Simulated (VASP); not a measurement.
These are PBEsol GGA, VASP's PBE PAW potentials (set 64) (plane waves; VASP) values and carry that method's errors.

The input files of a VASP run:

File POSCAR:
```
CdI2
1
    2.0946163922    -3.6279822971     0.0000000000
    2.0946163922     3.6279822971     0.0000000000
   -0.0000000000    -0.0000000000     6.8854511385
Cd I
1 2
Direct
  0.0000000000   0.0000000000   0.0000000000
  0.3333330000   0.6666670000   0.2449537792
  0.6666670000   0.3333330000   0.7550462208
```

INCAR:
```
! general
SYSTEM  = CdI2
PREC    = Accurate
ENCUT   = 520   ! plane-wave cut-off (eV)
LREAL   = .FALSE.   ! projection in real space or not
LASPH   = .TRUE.

! electronic loop
EDIFF   = 1E-7   ! SCF stop (eV)
NELM    = 100
ALGO    = Normal
LMAXMIX = 4

! smearing
ISMEAR  = 0   ! Gaussian
SIGMA   = 0.05   ! width (eV)

! functional
GGA     = PS

! ions
IBRION  = 2
NSW     = 30   ! most ionic steps
ISIF    = 4
EDIFFG  = -0.01   ! ionic stop

! output
LWAVE   = .FALSE.
LCHARG  = .FALSE.
```

### KPOINTS
```
Automatic mesh
0
G
6 6 3
```

POTCAR, in this order: Cd I (PBE.64 set). Program: vasp_std.

**Question.** What will the output report for the number of irreducible k-points (NKPTS), largest plane-wave count, number of space-group operations, FFT grid (NGX, NGY, NGZ)?

**Answer.** 
```json
{
  "number of irreducible k-points (NKPTS)": "17",
  "largest_plane_wave_count": "2844",
  "number_of_space_group_operations": "12",
  "FFT grid (NGX, NGY, NGZ)": "32 × 32 × 54"
}
```

The compound is CdI2 in the 1T layered structure. This cell is one point of a volume scan, at 0.97 of the reference volume. Symmetry was kept, so distortions that lower it aren't found.
